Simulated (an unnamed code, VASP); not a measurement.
**Two plane-wave programs on Sr2Br3**

```
Sr Br
1.0
     5.52848    0.00000    0.00000
     0.00000    5.52848    0.00000
     0.00000    0.00000    5.52848
Sr Br
2 3
Direct
  0.00000 0.00000 0.00000
  0.50000 0.50000 0.50000
  0.00000 0.50000 0.50000
  0.50000 0.00000 0.50000
  0.50000 0.50000 0.00000
```

Alike in both runs: task relaxation of cell and atoms; functional PBE; k mesh 4 × 4 × 4; occupations gaussian, width 0.1 eV; no spin polarisation.

|  | VASP | unnamed code |
| --- | --- | --- |
| version | VASP 6.6.1 | unnamed code |
| potentials or method | VASP PAW PBE potentials, release 64 (Sr_sv, Br) | scalar-relativistic, plane waves, PAW |
| plane-wave cutoff (eV) | 600 | 420 |
| valence electrons in the cell | 41 | 41 |

```tsv
	VASP	unnamed code	unnamed code less VASP
gap on the k mesh at the Fermi level, each at its own relaxed structure (eV)	none	none	-
relaxed volume (Å³/atom)	42.62	42.45	-0.162
relaxed cell length with the largest relative difference (Å)	5.973	5.965	-0.0076
energy change over the relaxation (meV/atom)	-160	-154	+6.2
```

A gap of «none» marks a metal or a gap that the smearing closes.

Caveats: the volume moved by over 15 % (VASP); an odd number of electrons without spin polarisation forces a metal; a magnetic or distorted state may lie lower.

Run times:

- unnamed code: 23 s of wall time on 1 thread of an Arm Neoverse V2, started by `dft run input.yaml --threads 1 --pin off --max-ram 2048MiB --backend cpu --events-out ev --progress --plain --runs-dir out`.

Each time is that of a single run on a shared host, so it is rough. The unnamed code's time covers its whole relaxation, of 5 steps. The unnamed code was a development build. These times show the scale of the cost.
